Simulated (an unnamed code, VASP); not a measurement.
# AsP in two plane-wave programs

Wanted: the spread between two codes on one cell, functional and k mesh. The structure shown is the end of the unnamed-code relaxation below.

Program: the unnamed code. Level of theory: plane waves, with VASP 6.6.1 beside it; PBE with D3(BJ). Results are calculated unless marked as measured.

### 1. The structure

The cell holds 2 atoms: 1 P and 1 As. Cell: a = 3.424 Å, b = 3.424 Å, c = 29.800 Å, α = 90.0°, β = 90.0°, γ = 120.0°. Vacuum lies along c.

As a file:

```cif
data_structure
_symmetry_space_group_name_H-M 'P 1'
_symmetry_Int_Tables_number 1
_cell_length_a 3.4240
_cell_length_b 3.4240
_cell_length_c 29.8000
_cell_angle_alpha 90.000
_cell_angle_beta 90.000
_cell_angle_gamma 120.000
_cell_volume 302.55
loop_
_atom_site_label
_atom_site_type_symbol
_atom_site_fract_x
_atom_site_fract_y
_atom_site_fract_z
_atom_site_occupancy
P1 P 0.33333 0.66667 0.52221 1
As2 As 0.66667 0.33333 0.47779 1
```

### 2. The unnamed code: relaxation, PBE with D3(BJ)

The unnamed code runs on its default PAW (the set named soft_2) files.

This run makes the geometry at which the two programs are then compared.

File input.yaml:

```yaml
crystal:
  lattice:
    - [3.44, 0.0, 0.0]
    - [-1.72, 2.979127389, 0.0]
    - [0.0, 0.0, 29.8]
  atoms:
    - { symbol: P, position: [0.3333333333, 0.6666666667, 0.522147651] }
    - { symbol: As, position: [0.6666666667, 0.3333333333, 0.477852349] }
  periodic: [true, true, false]
kpoints:
  mp_grid: { grid: [9, 9, 1] }
hamiltonian:
  xc: pbe
  dispersion: d3bj
scf:
  occupations: { method: fermi_dirac, width: 0.02 }
relax:
  f_tol: 0.01
  max_steps: 100
  cell: {}
```

The run is started by

```bash
dft run input.yaml --threads 4 --pin off --max-ram 17510MiB --backend cpu --events-out ev --progress --plain --runs-dir out
```

Numbers of over 12 decimals in the logs are rounded to 6 here.

Log:

```text
Engine: dft, aarch64-unknown-linux-gnu
Pseudopotentials: kind: paw
Pseudopotential: P, paw, valence charge 5, recommended cutoff 420 eV (normal), P.paw
Pseudopotential: As, paw, valence charge 15, recommended cutoff 420 eV (normal), As.paw
Functional definition: PBE
  parameter kappa = 0.804
  parameter beta = 0.066725
  exchange = pbe_x(kappa = kappa, mu = beta*pi^2/3)
  correlation = pbe_c(beta = beta)
Crystal: 2 atoms, lattice volume = 305.396 Å³
Basis set: ecut = 420 eV, 5943 PW (Γ), exchange–correlation on 48×48×400 points (8 copies of the dense FFT grid, shifted against one another)
Bands: 14, of which v1, the nominal top of the filled ones, is band 10 counted from 1 (9 counted from 0)
Symmetry: 6 space group operations
Space group: P3m1 (ITA 156), of the structure as read, at distance tolerance 6.7e-5 Å
k-points: 12 of 81 (time reversal used)
Non-local potential: P, projectors of the file, l = 0: 2, l = 1: 2, l = 2: 2
Non-local potential: As, projectors of the file, l = 0: 2, l = 1: 2, l = 2: 3, l = 3: 1
PAW form: soft (Blöchl's): semilocal exchange-correlation on the pseudo side does not see the compensation charge
PAW one-centre angular grid: P, 110 points (default); XC on 64 Gauss nodes
PAW one-centre angular grid: As, 590 points (default); XC on 64 Gauss nodes
Initial density: superposition of atomic densities (neutral atoms: chi_scale 0, normalization atom), corrected by the library's trained network
Initial wavefunctions: pseudopotential atomic-orbital guess
Functional: x = pbe(κ = 0.804, μ = 0.219515), c = pbe(β = 0.066725)
SCF iter   1: F=—  HF=-5612.127907 eV  |F-HF|=—  |Δ(HF+E_count)|=         —  Δρ=1.13e-3  dr2=3.35e-2  ethr=1.77e-3  ⟨swp⟩=11.8  Hψ=1550  notcnv=0
preconditioner: auto → none  [insulator: Δε(μ)=1.827 eV  Ē_g=9.720 eV  σ=0.020 eV  W_gap=1.00  n_scr=16 (ndim 8)  ℏωp=6.7 eV  f_vac=0.810  D(μ)=0.00/eV (n_scr^D=0)  ε∞_Penn≈1.5]
SCF iter   2: F=—  HF=-5612.158146 eV  |F-HF|=—  |Δ(HF+E_count)|=   3.02e-2  Δρ=2.91e-3  dr2=2.55e-1  ethr=1.67e-4  ⟨swp⟩=4.9  Hψ=517  notcnv=0
SCF iter   3: F=—  HF=-5612.126859 eV  |F-HF|=—  |Δ(HF+E_count)|=   3.13e-2  Δρ=3.45e-4  dr2=5.91e-4  ethr=1.67e-4  ⟨swp⟩=3.9  Hψ=312  notcnv=0
SCF iter   4: F=—  HF=-5612.127507 eV  |F-HF|=—  |Δ(HF+E_count)|=   6.48e-4  Δρ=1.12e-4  dr2=8.01e-5  ethr=2.96e-6  ⟨swp⟩=3.9  Hψ=435  notcnv=0
SCF iter   5: F=—  HF=-5612.127525 eV  |F-HF|=—  |Δ(HF+E_count)|=   1.82e-5  Δρ=4.19e-5  dr2=3.82e-6  ethr=4.01e-7  ⟨swp⟩=3.0  Hψ=348  notcnv=0
SCF iter   6: F=—  HF=-5612.127539 eV  |F-HF|=—  |Δ(HF+E_count)|=   1.42e-5  Δρ=8.86e-6  dr2=6.45e-7  ethr=1.91e-8  ⟨swp⟩=3.9  Hψ=415  notcnv=0
SCF iter   7: F=-5612.127539 eV  HF=-5612.127539 eV  |F-HF|=3.47e-8  |Δ(HF+E_count)|=   1.95e-7  Δρ=2.36e-6  dr2=5.52e-8  ethr=5.00e-10  ⟨swp⟩=4.8  Hψ=803  notcnv=0
SCF 1 converged in 7 iterations: F = -5612.127539 eV  dr2 = 5.52e-8
  greatest PAW one-centre occupation: 0.999 electrons in one spin orbital (limit 2), on the As atom at site 1 (counted from 0), in its partial waves of l = 2
relax step   1: F+E_penalty+E_count = -5612.12753908 eV  Δ(F+E_penalty+E_count) = +0.000e0 eV  max|allowed force component| = 1.749e-3 eV/Å  Δτ_max = 0.0000 Å  P = -0.350 N/m  Ω = 305.396 Å³  fix = [c, alpha, beta]  reactions: c +0.000 N/m  (7 SCF iters, dr2 threshold 1.00e-7 eV, accepted)
[...]
relax step   2: F+E_penalty+E_count = -5612.12839720 eV  Δ(F+E_penalty+E_count) = -8.581e-4 eV  max|allowed force component| = 7.330e-2 eV/Å  Δτ_max = 0.0040 Å  P = -0.123 N/m  Ω = 303.140 Å³  energy of the carried Pulay correction = +4.016e-5 eV  fix = [c, alpha, beta]  reactions: c -0.000 N/m  (5 SCF iters, dr2 threshold 2.00e-7 eV, accepted)
[...]
relax step   3: F+E_penalty+E_count = -5612.12713868 eV  Δ(F+E_penalty+E_count) = +1.259e-3 eV  max|allowed force component| = 1.881e-1 eV/Å  Δτ_max = 0.0074 Å  P = +0.330 N/m  Ω = 300.950 Å³  energy of the carried Pulay correction = +7.941e-5 eV  fix = [c, alpha, beta]  (6 SCF iters, dr2 threshold 2.00e-7 eV, rejected (line search))
[...]
relax step   4: F+E_penalty+E_count = -5612.12864087 eV  Δ(F+E_penalty+E_count) = -2.437e-4 eV  max|allowed force component| = 9.445e-4 eV/Å  Δτ_max = 0.0021 Å  P = -0.003 N/m  Ω = 302.554 Å³  energy of the carried Pulay correction = +5.063e-5 eV  fix = [c, alpha, beta]  reactions: c -0.000 N/m  (10 SCF iters, accepted)
[...]
relax step   5: F+E_penalty+E_count = -5612.12859345 eV  Δ(F+E_penalty+E_count) = +4.742e-5 eV  max|allowed force component| = 9.275e-4 eV/Å  Δτ_max = 0.0000 Å  P = -0.004 N/m  Ω = 302.554 Å³  fix = [c, alpha, beta]  reactions: c -0.000 N/m  stress off target by 3.57e-3 N/m on what of the cell is left free  SCF on the basis re-selected at this cell (its energy is not comparable with the rows above)  (7 SCF iters)
basis re-selected at this cell: Δ(F+E_penalty+E_count) = +4.742e-5 eV, ΔP = -0.001 N/m vs the last step (what re-selecting the basis moved, of the pressure what is left beyond the Pulay correction that the steps carried, after the strain that the cell walked since its last selection, with what the two solves' SCF thresholds leave and, on support functions, any second-order correction that the steps lacked; it is no m [...]
SCF converged after 7 iterations
Free energy (F): -5612.128593 eV
Harris-Foulkes:  -5612.128593 eV  (|F-HF|=7.28e-12)
Internal energy: -5612.128593 eV  (E = F + TS)
E sigma→0 (E₀):  -5612.128593 eV
Fermi energy:    -4.831613 eV
--- Per-component energies (eV) ---
  E_band       = -516.854560
  E_kinetic    = 171.157516
  E_local      = -25321.871401  (includes V_loc(G=0)·N_el)
  E_nonlocal   = -636.382075
  E_hartree    = 12591.851917
  E_xc         = -139.653052
  E_vxc        = -138.491275  (∫ρ·V_xc dr)
  E_paw        = -2404.197233  (= ΣΔE_a)
  E_vpaw       = 225.028746  (= ΣTr[D̂ρ^β])
  E_aug_tail   = 0.000011  (compensation charges beyond the density's cutoff)
  E_ewald      = 10127.388216
  E_disp       = -0.422492  (pairwise vdW)
  E_smearing   = -0.000000  (= −TS)
  E_closure    = 0.000000  (closes the sum)
  Σ components = -5612.128593   (vs F -5612.128593, Δ=0.00e0)
--- Forces (eV/Å), atoms counted from 1 ---
  atom   1  P      0.00000000    -0.00000000    -0.00092744
  atom   2  As     0.00000000     0.00000000     0.00092759
  max |Σ_I F_I| component: 1.47e-7 eV/Å
--- 2D stress c σ (N/m, compression-positive) ---
       -0.003565      -0.000000       0.000000
       -0.000000      -0.003565       0.000000
        0.000000       0.000000      -0.000000
  P = ½ c Tr σ = -0.0036 N/m
--- Relaxed structure (4 steps of the walk, 3 accepted, 1 SCFs on fresh bases) ---
  F+E_penalty+E_count = -5612.12859345 eV   max|allowed force component| = 9.275e-4 eV/Å   (the final SCF, on the basis selected at the relaxed cell)
  cell:  # Å, volume = 302.5539 Å³
    - [3.423954, 0.0, 0]
    - [-1.711977, 2.965231, 0]
    - [0, 0, 29.8]
  atoms:
    - { symbol: P, position: [0.333333, 0.666667, 0.522213] }
    - { symbol: As, position: [0.666667, 0.333333, 0.477787] }
```

The job ended after 7.2 s (4 threads of Arm Neoverse V1, shared host; peak memory 0.5 GiB).

In the SCF lines HF is the Harris–Foulkes energy and dr2 the Hartree energy of the density residual, in eV; the loop may stop once dr2 is under the threshold and the program's other checks hold. Hψ counts applications of the Hamiltonian.

### 3. VASP: single point, PBE with D3(BJ)

The same cell, functional, mesh and smearing now go to VASP, with its own data sets.

Lines of VASP's logs that name or quote its potential files are left out.

File INCAR:

```
SYSTEM = AsP
PREC = Accurate
ENCUT = 400
EDIFF = 1E-06
NELM = 120
ISMEAR = -1
SIGMA = 0.02
LREAL = .FALSE.
ALGO = Normal
GGA = PE
IVDW = 12
NBANDS = 11
LORBIT = 11
LWAVE = .FALSE.
LCHARG = .FALSE.
ISIF = 2
LDIPOL = .TRUE.
IDIPOL = 3
DIPOL = 0.5 0.5 0.5
LVHAR = .TRUE.
LASPH = .TRUE.
GGA_COMPAT = .FALSE.
EFERMI = MIDGAP
NELMDL = -8
```

File POSCAR:

```
AsP
1.0
    3.4239539380      0.0000000000      0.0000000000
   -1.7119769690      2.9652310917      0.0000000000
    0.0000000000      0.0000000000     29.8000000000
P As
1 1
Direct
    0.3333333333      0.6666666667      0.5222129356
    0.6666666666      0.3333333334      0.4777870644
```

File KPOINTS:

```
Automatic mesh
0
Gamma
9 9 1
0 0 0
```

The projector-augmented-wave data sets are P and As (PBE family, release 64).

The run is started by

```bash
mpirun -np 1 vasp_std
```

Log:

```text
[banner, memory and clock lines left out]
running    1 mpi-ranks, on    1 nodes
 distrk:  each k-point on    1 cores,    1 groups
 distr:  one band on    1 cores,    1 groups

 POSCAR found type information on POSCAR P As
 POSCAR found :  2 types and       2 ions
 LDA part: xc-table for (Slater+PW92), standard interpolation
 POSCAR, INCAR and KPOINTS ok, starting setup
 FFT: planning ... GRIDC
 FFT: planning ... GRID_SOFT
 FFT: planning ... GRID
 WAVECAR not read
 entering main loop
       N       E                     dE             d eps       ncg     rms          rms(c)
DAV:   1     0.629039556913E+02    0.62904E+02   -0.25909E+03   264   0.486E+02
DAV:   2    -0.420095885752E+01   -0.67105E+02   -0.59536E+02   441   0.855E+01
DAV:   3    -0.997899730119E+01   -0.57780E+01   -0.57674E+01   410   0.378E+01
DAV:   4    -0.100406434442E+02   -0.61646E-01   -0.61593E-01   394   0.448E+00
DAV:   5    -0.100415619150E+02   -0.91847E-03   -0.91839E-03   394   0.475E-01
DAV:   6    -0.100415667938E+02   -0.48788E-05   -0.48787E-05   399   0.354E-02
DAV:   7    -0.100415669938E+02   -0.20005E-06   -0.20004E-06   407   0.563E-03
DAV:   8    -0.100415669947E+02   -0.86175E-09   -0.80585E-09   381   0.351E-04    0.493E+00
DAV:   9    -0.995860291610E+01    0.82964E-01   -0.32187E-01   315   0.214E+00    0.293E+00
DAV:  10    -0.993592231411E+01    0.22681E-01   -0.12854E-01   310   0.183E+00    0.464E-01
DAV:  11    -0.993418204014E+01    0.17403E-02   -0.23405E-02   333   0.763E-01    0.166E-01
DAV:  12    -0.993406359361E+01    0.11845E-03   -0.16909E-03   398   0.232E-01    0.795E-02
DAV:  13    -0.993403566882E+01    0.27925E-04   -0.48310E-04   365   0.106E-01    0.280E-02
DAV:  14    -0.993403706180E+01   -0.13930E-05   -0.56222E-05   379   0.343E-02    0.131E-02
DAV:  15    -0.993406168734E+01   -0.24626E-04   -0.34468E-05   359   0.262E-02    0.568E-03
DAV:  16    -0.993410183614E+01   -0.40149E-04   -0.11797E-05   357   0.138E-02    0.490E-03
DAV:  17    -0.993419674922E+01   -0.94913E-04   -0.20092E-05   321   0.145E-02    0.366E-03
DAV:  18    -0.993420675331E+01   -0.10004E-04   -0.71329E-07   409   0.341E-03    0.179E-03
DAV:  19    -0.993423087173E+01   -0.24118E-04   -0.82771E-07   342   0.331E-03    0.103E-03
DAV:  20    -0.993424142043E+01   -0.10549E-04   -0.14400E-07   365   0.118E-03    0.447E-04
DAV:  21    -0.993425040914E+01   -0.89887E-05   -0.37418E-07   336   0.135E-03    0.415E-04
DAV:  22    -0.993425197766E+01   -0.15685E-05   -0.19769E-08   336   0.365E-04    0.122E-04
DAV:  23    -0.993425388787E+01   -0.19102E-05   -0.49207E-08   308   0.474E-04    0.219E-04
DAV:  24    -0.993425444862E+01   -0.56075E-06   -0.64018E-09   285   0.194E-04
   1 F= -.10356824E+02 E0= -.10356824E+02  d E =-.713084E-20
```

OUTCAR, selected parts (step 3):

```text
ion  position               nearest neighbor table
   1  0.333  0.667  0.522-   2 2.38   2 2.38   2 2.38
   2  0.667  0.333  0.478-   1 2.38   1 2.38   1 2.38

  LATTYP: Found a hexagonal cell.
 ALAT       =     3.4239539380
 C/A-ratio  =     8.7033881120

 Subroutine GETGRP returns: Found  6 space group operations
 (whereof  6 operations were pure point group operations)

The static configuration has the point symmetry C_3v.

 Found     12 irreducible k-points:

   k-points           NKPTS =     12   k-points in BZ     NKDIM =     12   number of bands    NBANDS=     11

   dimension x,y,z NGX =    24 NGY =   24 NGZ =  196
   dimension x,y,z NGXF=    48 NGYF=   48 NGZF=  392

   ENCUT  =  400.0 eV  29.40 Ry    5.42 a.u.   5.58  5.58 48.60*2*pi/ulx,y,z

   NELECT =      10.0000    total number of electrons

 k-points in reciprocal lattice and weights: Automatic mesh
   0.00000000  0.00000000  0.00000000       0.012
   0.11111111 -0.00000000  0.00000000       0.074
   0.22222222 -0.00000000  0.00000000       0.074
   0.33333333 -0.00000000  0.00000000       0.074
   0.44444444 -0.00000000  0.00000000       0.074
   0.11111111  0.11111111  0.00000000       0.074
   0.22222222  0.11111111  0.00000000       0.148
   0.33333333  0.11111111  0.00000000       0.148
   0.44444444  0.11111111  0.00000000       0.074
   0.22222222  0.22222222  0.00000000       0.074
   0.33333333  0.22222222  0.00000000       0.148
   0.33333333  0.33333333  0.00000000       0.025

 dipolmoment           0.000000      0.000000      0.026676 electrons x Angstroem

 average (electrostatic) potential at core
       1 -92.4189       2 -58.4878

 E-fermi :  -3.4038

 k-point     1 :       0.0000    0.0000    0.0000
  band No.  band energies     occupation
      1     -18.1479      2.00000
      2     -11.0699      2.00000
      3      -4.8531      2.00000
      4      -4.2910      2.00000
      5      -4.2910      2.00000
      6      -1.4306      0.00000
      7      -0.5099      0.00000
      8      -0.5099      0.00000
      9       0.6777      0.00000
     10       1.2124      0.00000
    ...

 k-point     2 :       0.1111   -0.0000    0.0000
  band No.  band energies     occupation
      1     -17.9644      2.00000
      2     -10.9932      2.00000
      3      -5.6804      2.00000
      4      -4.7554      2.00000
      5      -4.6734      2.00000
      6      -1.2285      0.00000
      7      -0.0907      0.00000
      8      -0.0337      0.00000
      9       0.9575      0.00000
     10       1.4198      0.00000
    ...

 k-point     3 :       0.2222   -0.0000    0.0000
  band No.  band energies     occupation
      1     -17.4226      2.00000
      2     -10.9567      2.00000
      3      -7.5265      2.00000
      4      -5.3830      2.00000
      5      -4.5866      2.00000
      6      -2.1195      0.00000
      7       0.5113      0.00000
      8       0.6198      0.00000
      9       1.4643      0.00000
     10       2.0475      0.00000
    ...

 Edisp (eV)   -0.42257

  Total       0.02491     0.02491     0.03511    -0.00000     0.00000     0.00000
  in kB       0.13191     0.13191     0.18592    -0.00000     0.00000     0.00000
  external pressure =        0.15 kB  Pullay stress =        0.00 kB

  energy-cutoff  :      400.00
  volume of cell :      302.55
      direct lattice vectors                 reciprocal lattice vectors
     3.423953938  0.000000000  0.000000000     0.292060004  0.168620922  0.000000000
    -1.711976969  2.965231092  0.000000000     0.000000000  0.337241844  0.000000000
     0.000000000  0.000000000 29.800000000     0.000000000  0.000000000  0.033557047

 POSITION                                       TOTAL-FORCE (eV/Angst)
 -----------------------------------------------------------------------------------
     -0.00000      1.97682     15.56195         0.000000      0.000000      0.030524
      1.71198      0.98841     14.23805        -0.000000      0.000000     -0.030524
 -----------------------------------------------------------------------------------
    total drift:                                0.000000     -0.000000      0.000084

  FREE ENERGIE OF THE ION-ELECTRON SYSTEM (eV)
  ---------------------------------------------------
  free  energy   TOTEN  =       -10.3568235873 eV

  energy  without entropy=      -10.3568235873  energy(sigma->0) =      -10.35682359

 vacuum level on the upper side and lower side of the slab         1.652         1.177

 total charge
# of ion       s       p       d       tot
------------------------------------------
    1        1.108   1.333   0.000   2.441
    2        1.285   1.400   0.057   2.742
--------------------------------------------------
tot          2.393   2.733   0.057   5.183

[... 3 further parts left out ...]
```

### 4. Differences

Known differences besides the potentials themselves: the unnamed code cuts the interaction across the vacuum, VASP repeats the sheet with a dipole correction (LDIPOL); the data sets hold 20 valence electrons in the unnamed code (on its default PAW (the set named soft_2) files) and 10 in VASP; the cutoff is 420 eV in the unnamed code and 400 eV in VASP. Total energies have different zeros and are not compared.

Both answers:

```csv
quantity,unnamed code,VASP,difference
gap on the k mesh (eV),1.771,1.774,-0.003
```

The largest component of a force difference here is 31 meV/Å. A gap on the mesh is an upper bound, since the band edges may lie between its points. Where the cell holds vacuum, a pressure given here is an average over it and none of the material.

### 5. Further runs

Further runs change the set-up of one program: the unnamed code's method, potentials or start, or VASP's data sets, cutoff or form of LDA. The table gives the unnamed code less VASP for each quantity, since a change that brings one quantity closer may part another.

| run | r.m.s. force difference (meV/Å) | gap on the k mesh (eV) |
| --- | --- | --- |
| as above | 18 | -0.0035 |
| VASP with the data sets P and As_d and a cutoff of 520 eV | 15 | -0.0045 |

### 6. Outcome

```json
{
  "r.m.s. force difference (single point, PBE with D3(BJ))": "18 meV/Å"
}
```

What this shows: The r.m.s. force difference is 18 meV/Å (single point, PBE with D3(BJ)), beyond the 12 meV/Å picked in this series as the mark of a large difference. The data sets hold unlike numbers of valence electrons (20 in the unnamed code and 10 in VASP), so part of the differences may come from the potentials. Single point, PBE with D3(BJ), VASP with the data sets P and As_d and a cutoff of 520 eV: the difference in gap on the k mesh goes from -0.0035 to -0.0045 eV. Such differences can come from data sets, numerical settings and the points named under the comparisons, not from the functional's error against experiment.

[Lines on the potential files, build, host, timing and source positions are cut from VASP's logs without a mark.]

[Logs are printed without paths, hosts, clocks, repeated set-up lines and the standing remarks that a program may print on its own settings, such as how far it seeks lower states.]

[Hosts, paths, dates, database ids (printed as entryN), source tags and the programs' standing remarks are cut or masked in the printed files.]

[VASP runs that did not converge can be left out without a line of their own.]
